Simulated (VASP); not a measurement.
# GaSb(110): relaxation, ionisation energy and affinity, part 2 of 3

Where do the bulk band edges lie against the vacuum outside GaSb(110)?

VASP 6.6.1; PBEsol; plane waves and PAW (Ga, Sb).

So far. Step 2 (Relaxing the bulk crystal): The run ended after 3 ionic steps, 0.002 eV below its first step, once forces and stress met EDIFFG = -0.02. Step 3 (Band edges of the bulk): The run ends at a pressure of -0.26 GPa.

## 4. Relaxing the slab

System of this step: GaSb(110). The cell holds 18 atoms: 9 Ga and 9 Sb. Its edges and angles: a = 4.340 Å, b = 6.138 Å, c = 33.361 Å, α = 90.0°, β = 90.0°, γ = 90.0°. It derives from GaSb. 9 layers, cut at this functional's lattice. Vacuum lies along c.

All atoms relax at the fixed cell.

Input file INCAR:

```
SYSTEM = GaSb
PREC = Normal
ENCUT = 320
EDIFF = 1E-05
NELM = 120
ISMEAR = 0
SIGMA = 0.03
LREAL = Auto
ALGO = Fast
GGA = PS
NBANDS = 54
LORBIT = 11
LWAVE = .FALSE.
LCHARG = .FALSE.
KPAR = 2
NCORE = 2
LASPH = .TRUE.
IBRION = 2
NSW = 60
ISIF = 2
EDIFFG = -0.03
POTIM = 0.4
MAXMIX = 40
IDIPOL = 3
LDIPOL = .TRUE.
DIPOL = 0.5 0.5 0.5
```

Input file POSCAR:

```
GaSb
1.0
    4.3401537596      0.0000000000      0.0000000000
    0.0000000000      6.1379043096      0.0000000000
    0.0000000000      0.0000000000     33.3606150384
Ga Sb
9 9
Direct
    0.0000000000      0.0000000000      0.2398037300
    0.5000000000      0.5000000000      0.3048528000
    0.0000000000      0.0000000000      0.3699018700
    0.5000000000      0.5000000000      0.4349509300
    0.0000000000      0.0000000000      0.5000000000
    0.5000000000      0.5000000000      0.5650490700
    0.0000000000      0.0000000000      0.6300981300
    0.5000000000      0.5000000000      0.6951472000
    0.0000000000      0.0000000000      0.7601962700
    0.0000000000      0.7500000000      0.3048528000
    0.5000000000      0.2500000000      0.2398037300
    0.0000000000      0.7500000000      0.4349509300
    0.5000000000      0.2500000000      0.3699018700
    0.0000000000      0.7500000000      0.5650490700
    0.5000000000      0.2500000000      0.5000000000
    0.0000000000      0.7500000000      0.6951472000
    0.5000000000      0.2500000000      0.6300981300
    0.5000000000      0.2500000000      0.7601962700
```

Input file KPOINTS:

```
Automatic mesh
0
Gamma
6 4 1
0 0 0
```

The projector-augmented-wave data sets are Ga and Sb (PBE family, release 64).

Launch:

```bash
> mpirun -np 4 vasp_std
```

The log of the run:

```text
[banner, memory and clock lines left out]
running    4 mpi-ranks, on    1 nodes
 distrk:  each k-point on    2 cores,    2 groups
 distr:  one band on    2 cores,    1 groups

 POSCAR found type information on POSCAR GaSb
 POSCAR found :  2 types and      18 ions
 [... a notice as in an earlier step ...]

 LDA part: xc-table for (Slater+PW92), standard interpolation
 POSCAR, INCAR and KPOINTS ok, starting setup
 FFT: planning ... GRIDC
 FFT: planning ... GRID_SOFT
 FFT: planning ... GRID
 WAVECAR not read
 entering main loop
       N       E                     dE             d eps       ncg     rms          rms(c)
DAV:   1     0.286470288980E+03    0.28647E+03   -0.17015E+04  1296   0.665E+02
DAV:   2    -0.390835751472E+02   -0.32555E+03   -0.31232E+03  1676   0.142E+02
DAV:   3    -0.701722836214E+02   -0.31089E+02   -0.30517E+02  1584   0.458E+01
DAV:   4    -0.713083957931E+02   -0.11361E+01   -0.11307E+01  1736   0.101E+01
DAV:   5    -0.713496131346E+02   -0.41217E-01   -0.41195E-01  1812   0.210E+00    0.109E+01
RMM:   6    -0.704096734837E+02    0.93994E+00   -0.65337E-01  1296   0.181E+00    0.631E+00
RMM:   7    -0.701172039900E+02    0.29247E+00   -0.99403E-01  1301   0.237E+00    0.887E-01
RMM:   8    -0.700933034392E+02    0.23901E-01   -0.10381E-01  1342   0.970E-01    0.602E-01
RMM:   9    -0.700880441307E+02    0.52593E-02   -0.33787E-02  1364   0.514E-01    0.248E-01
RMM:  10    -0.700894863436E+02   -0.14422E-02   -0.52333E-03  1374   0.229E-01    0.133E-01
RMM:  11    -0.700906054364E+02   -0.11191E-02   -0.24054E-03  1343   0.143E-01    0.399E-02
RMM:  12    -0.700911471445E+02   -0.54171E-03   -0.78195E-04  1375   0.733E-02    0.268E-02
RMM:  13    -0.700914074161E+02   -0.26027E-03   -0.36321E-04  1280   0.452E-02    0.123E-02
RMM:  14    -0.700915982754E+02   -0.19086E-03   -0.14994E-04  1170   0.271E-02    0.814E-03
RMM:  15    -0.700916891516E+02   -0.90876E-04   -0.46698E-05   968   0.167E-02    0.551E-03
RMM:  16    -0.700917474058E+02   -0.58254E-04   -0.22502E-05   921   0.115E-02    0.218E-03
RMM:  17    -0.700917747855E+02   -0.27380E-04   -0.78552E-06   878   0.686E-03    0.176E-03
RMM:  18    -0.700918077785E+02   -0.32993E-04   -0.38395E-06   773   0.455E-03    0.102E-03
RMM:  19    -0.700918260165E+02   -0.18238E-04   -0.13259E-06   610   0.315E-03    0.714E-04
RMM:  20    -0.700918437092E+02   -0.17693E-04   -0.80397E-07   509   0.270E-03    0.359E-04
RMM:  21    -0.700918481914E+02   -0.44822E-05   -0.24802E-07   435   0.234E-03
   1 F= -.70091848E+02 E0= -.70091182E+02  d E =-.700918E+02
 curvature:   0.00 expect dE= 0.000E+00 dE for cont linesearch  0.000E+00
 trial: gam= 0.00000 g(F)=  0.246E+00 g(S)=  0.000E+00 ort = 0.000E+00 (trialstep = 0.100E+01)
 search vector abs. value=  0.246E+00
 bond charge predicted
       N       E                     dE             d eps       ncg     rms          rms(c)
DAV:   1    -0.703090145700E+02   -0.21717E+00   -0.16819E+00  1422   0.366E+00    0.383E-01
RMM:   2    -0.703152789106E+02   -0.62643E-02   -0.79269E-02  1299   0.763E-01    0.148E-01
RMM:   3    -0.703168310143E+02   -0.15521E-02   -0.11543E-02  1308   0.326E-01    0.710E-02
RMM:   4    -0.703171948185E+02   -0.36380E-03   -0.31094E-03  1451   0.157E-01    0.459E-02
RMM:   5    -0.703172474777E+02   -0.52659E-04   -0.37018E-04  1389   0.655E-02    0.288E-02
RMM:   6    -0.703172593906E+02   -0.11913E-04   -0.92249E-05  1204   0.321E-02    0.150E-02
RMM:   7    -0.703172549900E+02    0.44005E-05   -0.40738E-05  1079   0.196E-02
   2 F= -.70317255E+02 E0= -.70316659E+02  d E =-.225407E+00
[... from here on, the cycles between the ionic steps are left out ...]
   3 F= -.70697867E+02 E0= -.70697866E+02  d E =-.606019E+00
   4 F= -.70482190E+02 E0= -.70482190E+02  d E =-.390342E+00
   5 F= -.70764309E+02 E0= -.70764309E+02  d E =-.672460E+00
   6 F= -.70988440E+02 E0= -.70988440E+02  d E =-.224132E+00
   7 F= -.71218042E+02 E0= -.71218042E+02  d E =-.453734E+00
   8 F= -.71222033E+02 E0= -.71222033E+02  d E =-.457725E+00
   9 F= -.71327515E+02 E0= -.71327515E+02  d E =-.105482E+00
  10 F= -.71329630E+02 E0= -.71329630E+02  d E =-.107597E+00
  11 F= -.71345556E+02 E0= -.71345556E+02  d E =-.159259E-01
  12 F= -.71353746E+02 E0= -.71353746E+02  d E =-.241153E-01
  13 F= -.71364640E+02 E0= -.71364640E+02  d E =-.108942E-01
  14 F= -.71365981E+02 E0= -.71365981E+02  d E =-.122357E-01
  15 F= -.71371509E+02 E0= -.71371509E+02  d E =-.552781E-02
  16 F= -.71372110E+02 E0= -.71372110E+02  d E =-.612831E-02
  17 F= -.71375527E+02 E0= -.71375527E+02  d E =-.341786E-02
  18 F= -.71375900E+02 E0= -.71375900E+02  d E =-.379075E-02
  19 F= -.71375742E+02 E0= -.71375742E+02  d E =-.363240E-02
  20 F= -.71375991E+02 E0= -.71375991E+02  d E =-.388182E-02
  21 F= -.71378682E+02 E0= -.71378682E+02  d E =-.269079E-02
  22 F= -.71379902E+02 E0= -.71379902E+02  d E =-.391044E-02
 curvature:  -7.12 expect dE=-0.412E-02 dE for cont linesearch -0.118E-04
 trial: gam= 0.29349 g(F)=  0.579E-03 g(S)=  0.000E+00 ort = 0.795E-04 (trialstep = 0.309E+01)
 search vector abs. value=  0.953E-03
 bond charge predicted
       N       E                     dE             d eps       ncg     rms          rms(c)
DAV:   1    -0.713806892260E+02   -0.78670E-03   -0.63148E-02  1350   0.772E-01    0.109E-01
RMM:   2    -0.713807942702E+02   -0.10504E-03   -0.35305E-03  1296   0.169E-01    0.744E-02
RMM:   3    -0.713808464561E+02   -0.52186E-04   -0.47575E-04  1309   0.684E-02    0.619E-02
RMM:   4    -0.713809565605E+02   -0.11010E-03   -0.13334E-04  1375   0.338E-02    0.484E-02
RMM:   5    -0.713809792907E+02   -0.22730E-04   -0.41822E-05  1024   0.174E-02    0.328E-02
RMM:   6    -0.713810009663E+02   -0.21676E-04   -0.10606E-05   878   0.101E-02    0.267E-02
RMM:   7    -0.713810090821E+02   -0.81157E-05   -0.54616E-06   857   0.671E-03
  23 F= -.71381009E+02 E0= -.71381009E+02  d E =-.110723E-02
 trial-energy change:   -0.001107  1 .order   -0.001122   -0.001858   -0.000387
 step:   3.8971(harm=  3.8971)  dis= 0.00652  next Energy=   -71.381075 (dE=-0.117E-02)
 reached required accuracy - stopping structural energy minimisation
```

Elapsed: 15 min, on 4 MPI ranks of AMD EPYC 7R43, shared host; peak memory 1 GiB; 58 min of CPU time.

From OUTCAR (step 4):

```text
  LATTYP: Found a simple orthorhombic cell.
 ALAT       =     4.3401537596
 B/A-ratio  =     1.4142135624
 C/A-ratio  =     7.6865053374

 Subroutine GETGRP returns: Found  4 space group operations
 (whereof  4 operations were pure point group operations)

The static configuration has the point symmetry C_2v.

 Found     12 irreducible k-points:

   k-points           NKPTS =     12   k-points in BZ     NKDIM =     12   number of bands    NBANDS=     54

   dimension x,y,z NGX =    20 NGY =   28 NGZ =  150
   dimension x,y,z NGXF=    40 NGYF=   56 NGZF=  300

   ENCUT  =  320.0 eV  23.52 Ry    4.85 a.u.   6.33  8.95 48.66*2*pi/ulx,y,z

   NELECT =      72.0000    total number of electrons

 dipolmoment           0.000000      0.000000     -0.000000 electrons x Angstroem

 E-fermi :   0.4464

 k-point     1 :       0.0000    0.0000    0.0000
  band No.  band energies     occupation
    ...
     32      -0.0627      2.00000
     33      -0.0484      2.00000
     34       0.0368      2.00000
     35       0.1911      2.00000
     36       0.3016      2.00000
     37       0.7715      0.00000
     38       1.2487      0.00000
     39       1.3331      0.00000
     40       1.5548      0.00000
     41       1.5886      0.00000
    ...

 k-point     2 :       0.1667    0.0000    0.0000
  band No.  band energies     occupation
    ...
     32      -0.9406      2.00000
     33      -0.7019      2.00000
     34      -0.6249      2.00000
     35      -0.3668      2.00000
     36      -0.1213      2.00000
     37       1.5144      0.00000
     38       1.7252      0.00000
     39       1.7875      0.00000
     40       2.0656      0.00000
     41       2.3390      0.00000
    ...

  Total       -2.4665535     -1.6689429     -0.6957299      0.0000000      0.0000000      0.0000000
  in kB       -4.4467411     -3.0087964     -1.2542726      0.0000000      0.0000000      0.0000000
  external PRESSURE =      -2.9032700 kB  Pullay stress =       0.0000000 kB

  energy-cutoff  :      320.00
  volume of cell :      888.71
      direct lattice vectors                 reciprocal lattice vectors
     4.340153760  0.000000000  0.000000000     0.230406584  0.000000000  0.000000000
     0.000000000  6.137904310  0.000000000     0.000000000  0.162922058  0.000000000
     0.000000000  0.000000000 33.360615038     0.000000000  0.000000000  0.029975467

 POSITION                                       TOTAL-FORCE (eV/Angst)
 -----------------------------------------------------------------------------------
      0.00000      0.38503      8.53855         0.000000     -0.022641      0.012324
      2.17008      2.95236     10.07470        -0.000000      0.014135      0.023554
      0.00000      6.07497     12.36481        -0.000000      0.006987      0.005073
      2.17008      3.01045     14.48729        -0.000000     -0.003237      0.017488
      0.00000      6.09762     16.68031        -0.000000     -0.012396      0.000000
      2.17008      3.01045     18.87332        -0.000000     -0.003237     -0.017488
      0.00000      6.07497     20.99580         0.000000      0.006987     -0.005073
      2.17008      2.95236     23.28591        -0.000000      0.014135     -0.023554
      0.00000      0.38503     24.82207         0.000000     -0.022641     -0.012324
      0.00000      4.49525     10.21094        -0.000000      0.017385     -0.014684
      2.17008      1.65386      7.73649        -0.000000      0.001152      0.022642
      0.00000      4.54297     14.52791         0.000000      0.008733     -0.022085
      2.17008      1.47877     12.30542        -0.000000     -0.006351      0.019174
      0.00000      4.54297     18.83270        -0.000000      0.008733      0.022085
      2.17008      1.49069     16.68031        -0.000000     -0.019932      0.000000
      0.00000      4.49525     23.14968         0.000000      0.017385      0.014684
      2.17008      1.47877     21.05519        -0.000000     -0.006351     -0.019174
      2.17008      1.65386     25.62412        -0.000000      0.001152     -0.022642
 -----------------------------------------------------------------------------------
    total drift:                                0.000000      0.039087     -0.000000

  FREE ENERGIE OF THE ION-ELECTRON SYSTEM (eV)
  ---------------------------------------------------
  free  energy   TOTEN  =       -71.3810090821 eV

  energy  without entropy=      -71.3810090821  energy(sigma->0) =      -71.38100908

 vacuum level on the upper side and lower side of the slab         4.773         4.773

 total charge
# of ion       s       p       d       tot
------------------------------------------
    1        1.184   0.948   0.069   2.201
    2        1.117   1.097   0.091   2.305
    3        1.119   1.117   0.089   2.325
    4        1.118   1.114   0.089   2.322
    5        1.118   1.125   0.091   2.333
    6        1.118   1.114   0.089   2.322
    7        1.119   1.117   0.089   2.325
    8        1.117   1.097   0.091   2.305
    9        1.184   0.948   0.069   2.201
   10        1.137   1.331   0.026   2.494
   11        1.184   1.257   0.021   2.463
   12        1.134   1.334   0.026   2.494
   13        1.136   1.327   0.025   2.488
   14        1.134   1.334   0.026   2.494
   15        1.134   1.331   0.025   2.491
   16        1.137   1.331   0.026   2.494
   17        1.136   1.327   0.025   2.488
   18        1.184   1.257   0.021   2.463
--------------------------------------------------
tot         20.512  21.506   0.989  43.007

[... 1 part as in an earlier step ...]

[... 7 further parts left out ...]
```

CONTCAR:

```
GaSb
   1.00000000000000
     4.3401537595999997    0.0000000000000000    0.0000000000000000
     0.0000000000000000    6.1379043095999997    0.0000000000000000
     0.0000000000000000    0.0000000000000000   33.3606150383999989
  Ga              Sb
     9     9
Direct
     0.0000000000000000    0.0627291546633665    0.2559468781908315
     0.5000000000000000    0.4810046787867899    0.3019939767931679
     0.0000000000000000    0.9897458846772889    0.3706410462439265
     0.5000000000000000    0.4904681011594754    0.4342633277935007
     0.0000000000000000    0.9934367880396491    0.5000000000000000
     0.5000000000000000    0.4904681011594754    0.5657366722064994
     0.0000000000000000    0.9897458846772889    0.6293589537560735
     0.5000000000000000    0.4810046787867899    0.6980060232068321
     0.0000000000000000    0.0627291546633665    0.7440531218091685
     0.0000000000000000    0.7323758106323375    0.3060776229824871
     0.5000000000000000    0.2694501972370885    0.2319049834762082
     0.0000000000000000    0.7401498334554848    0.4354809262854680
     0.5000000000000000    0.2409247215428959    0.3688608449790166
     0.0000000000000000    0.7401498334554848    0.5645190737145319
     0.5000000000000000    0.2428664476508954    0.5000000000000000
     0.0000000000000000    0.7323758106323375    0.6939223770175130
     0.5000000000000000    0.2409247215428959    0.6311391550209837
     0.5000000000000000    0.2694501972370885    0.7680950165237920
```

The gap is read on the k-mesh alone, so it is an upper bound where the band edges lie off the mesh. The run keeps the 4 symmetry operations of its start, so it cannot find a distortion of lower symmetry.

Step by step (22 of 23):

```csv
step,energy less that of the first step (eV),largest force (eV/Å)
1,0.0000,1.2298
2,-0.2254,1.1147
3,-0.6060,0.7676
4,-0.3903,1.5866
5,-0.6725,0.9437
6,-0.8966,0.7667
7,-1.1262,0.5025
8,-1.1302,0.5803
9,-1.2357,0.2308
10,-1.2378,0.1860
11,-1.2537,0.1317
13,-1.2728,0.0795
14,-1.2741,0.1282
15,-1.2797,0.0656
16,-1.2803,0.0773
17,-1.2837,0.0530
18,-1.2841,0.0625
19,-1.2839,0.0904
20,-1.2841,0.0740
21,-1.2868,0.0381
22,-1.2881,0.0478
23,-1.2892,0.0275
```

The atoms that moved most (Å):

```
atom     dx      dy      dz  length
 Ga1  0.000   0.385   0.539   0.662
 Ga9  0.000   0.385  -0.539   0.662
Sb11  0.000   0.119  -0.264   0.289
Sb18  0.000   0.119   0.264   0.289
 Ga8  0.000  -0.117   0.095   0.151
 Ga2  0.000  -0.117  -0.095   0.151
Sb10  0.000  -0.108   0.041   0.116
Sb16  0.000  -0.108  -0.041   0.116
```

The relaxed structure:

```xyz
18
Lattice="4.3402 0.0000 0.0000 0.0000 6.1379 0.0000 0.0000 0.0000 33.3606" Properties=species:S:1:pos:R:3
Ga    0.0000    0.3850    8.5385
Ga    2.1701    2.9524   10.0747
Ga    0.0000   -0.0629   12.3648
Ga    2.1701    3.0104   14.4873
Ga    0.0000   -0.0403   16.6803
Ga    2.1701    3.0104   18.8733
Ga    0.0000   -0.0629   20.9958
Ga    2.1701    2.9524   23.2859
Ga    0.0000    0.3850   24.8221
Sb    0.0000    4.4953   10.2109
Sb    2.1701    1.6539    7.7365
Sb    0.0000    4.5430   14.5279
Sb    2.1701    1.4788   12.3054
Sb    0.0000    4.5430   18.8327
Sb    2.1701    1.4907   16.6803
Sb    0.0000    4.4953   23.1497
Sb    2.1701    1.4788   21.0552
Sb    2.1701    1.6539   25.6241
```

This step gave:

| Quantity | Value |
| --- | --- |
| electronic steps | 175 |
| electrons | 72 |
| free energy (TOTEN) | -71.3810 eV |
| Fermi energy | 0.4464 eV |
| metallic | no |
| dipole moment | 0, 0, 0 e·Å |
| gap on the k-mesh | 0.3762 eV |
| least direct gap on the k-mesh | 0.4699 eV |

The run ended after 23 ionic steps, 1.289 eV below its first step, once the forces on the free atoms met EDIFFG = -0.03.

(Continued in part 3 of 3.)

[Lines on the potential files, build, host, timing and source positions are cut from VASP's logs without a mark.]

[Logs are printed without paths, hosts, clocks, repeated set-up lines and the standing remarks that a program may print on its own settings, such as how far it seeks lower states.]

[Hosts, paths, dates, database ids (printed as entryN), source tags and the programs' standing remarks are cut or masked in the printed files.]

[Runs that stopped without an error message from VASP are left out.]

[In band tables of VASP the shares of atoms and orbitals are scaled to a sum of 1 inside the atoms' spheres.]
